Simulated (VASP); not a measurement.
An input for Quantum ESPRESSO's pw.x (written as the equivalent of a VASP run, and not itself run):

```
&CONTROL
  calculation = 'vc-relax'
  pseudo_dir = './pseudo'
  outdir = './out'
  tprnfor = .true.
  tstress = .true.
  nstep = 60
  forc_conv_thr = 0.00078
/
&SYSTEM
  ibrav = 0
  nat = 6
  ntyp = 3
  ecutwfc = 84
  occupations = 'smearing'
  smearing = 'gaussian'
  degauss = 0.003675
  input_dft = 'pbesol'
/
&ELECTRONS
  conv_thr = 7.3e-08
  electron_maxstep = 100
/
&IONS
/
&CELL
/
ATOMIC_SPECIES
  Bi 208.980 Bi.upf
  O 15.999 O.upf
  F 18.998 F.upf
CELL_PARAMETERS angstrom
     3.7342313    0.0000000    0.0000000
     0.0000000    3.7342313    0.0000000
     0.0000000    0.0000000    6.1746861
ATOMIC_POSITIONS crystal
  Bi   1.0000000  0.5000000  0.7896840
  Bi   0.5000000  1.0000000  0.2103160
  O    0.0000000  0.0000000  0.0000000
  O    0.5000000  0.5000000  0.0000000
  F    0.5000000  1.0000000  0.6501349
  F    0.0000000  0.5000000  0.3498651
K_POINTS automatic
  6 6 4 0 0 0
```

Q: Write the VASP files for the same calculation (PBEsol).

A: This is not unique; one that fits is 
POSCAR:
```
BiOF
1
    3.7342312759     0.0000000000     0.0000000000
    0.0000000000     3.7342312759     0.0000000000
    0.0000000000     0.0000000000     6.1746860624
Bi O F
2 2 2
Direct
  1.0000000000   0.5000000000   0.7896840170
  0.5000000000   1.0000000000   0.2103159830
  0.0000000000   0.0000000000   0.0000000000
  0.5000000000   0.5000000000   0.0000000000
  0.5000000000   1.0000000000   0.6501348832
  0.0000000000   0.5000000000   0.3498651168
```

### KPOINTS
```
Automatic
0
gamma
 6 6 4
```

### INCAR
```
# general
SYSTEM   =  BiOF
PREC     =  Accurate
ENCUT    =  520
LREAL    =  .FALSE.
LASPH    =  .TRUE.

# electronic loop
EDIFF    =  1E-6
NELM     =  100
ALGO     =  Normal
LMAXMIX  =  4

# smearing
ISMEAR   =  0
SIGMA    =  0.05

# functional
GGA      =  PS

# ions
IBRION   =  2
NSW      =  60
ISIF     =  3
EDIFFG   =  -0.02

# output
LWAVE    =  .FALSE.
LCHARG   =  .FALSE.
```

POTCAR, in this order: Bi_d O F (PBE.64 set). Program: vasp_std.

The two are equivalent in intent, not identical: the potentials are each code's own (VASP's PAW set, PseudoDojo norm-conserving files in pw.x), so ENCUT and ecutwfc are chosen apart and not converted; conv_thr bounds pw.x's estimated SCF error, while EDIFF bounds the energy change between steps; forc_conv_thr acts on force components and is met together with etot_conv_thr.

The structure comes from a computed database's BiOF entry (P4/nmm); how it stands against other phases isn't given here. This run relaxes it. Symmetry was kept, so distortions that lower it aren't found. The start is the result of an earlier pass.
